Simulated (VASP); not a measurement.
Wanted: the native input for a VASP 6.6.1 run.

```
Task                   : single point
Functional             : PBE
Potentials or basis    : VASP PAW PBE potentials, release 64 (Be, Si)
Cutoff                 : 520 eV
k mesh                 : 6 × 6 × 1
Occupations            : gaussian, width 0.1 eV
Spin                   : no spin polarisation
Dipole correction      : yes
Further INCAR settings : ALGO = Fast; EDIFF = 1e-06; NBANDS = 15
```

The structure of Be3Si2 lies in POSCAR:

```
Be3Si2
1.0
    6.3668604054     -3.6759085689      0.0000000000
    0.0000000000      7.3518171379      0.0000000000
    0.0000000000      0.0000000000     23.8000000000
Be Si
3 2
Direct
    0.3333333333      0.1666849010      0.2941176471
   -0.1666484324      0.6666666667      0.2941176471
    0.8333150990      0.1666484324      0.2941176471
    0.0000000000      0.0000000000      0.2941176471
    0.6666666667      0.3333333333      0.2941176471
```

The cell was built by a generator and needn't be a form met in nature.

These files were run (other wordings do the same):

INCAR

```
SYSTEM = Be3Si2
PREC     = Accurate       ! precision mode
ENCUT    = 520            ! plane-wave cutoff, eV
EDIFF    = 1E-6           ! SCF threshold, eV
ISMEAR   = 0              ! smearing method
SIGMA    = 0.1            ! smearing width, eV
LREAL    = .False.        ! projectors in reciprocal space
LASPH    = .True.         ! aspherical terms in the spheres
NELM     = 100            ! most SCF steps
ALGO     = Fast           ! electronic algorithm
ISIF     = 2              ! what is computed and relaxed
LWAVE    = .False.        ! write WAVECAR
LCHARG   = .True.         ! write CHGCAR
LDIPOL   = .True.       
IDIPOL   = 3            
DIPOL    = 0.5 0.5 0.294
GGA      = PE             ! functional
LELF     = .True.         ! ELF
LVHAR    = .True.       
LVACPOTAV= .True.       
NBANDS   = 15             ! bands
```

KPOINTS

```
regular mesh
0
Gamma
  6 6 1
  0 0 0
```

Potentials or basis: VASP PAW PBE potentials, release 64 (Be, Si).

Command:

```bash
$ cat potpaw_PBE.64/Be/POTCAR potpaw_PBE.64/Si/POTCAR > POTCAR
$ mpirun -np 1 vasp_std > vasp.out
```

It gave:

```json
{
 "Band gap on the k mesh": "none (metal or under the smearing width)",
 "Work function of the upper face": "4.86 eV",
 "Work function of the lower face": "4.86 eV"
}
```

It took 3 min on 1 thread of Intel(R) Xeon(R) 6975P-C (Granite Rapids), on a shared host, peak memory 1.1 GiB.
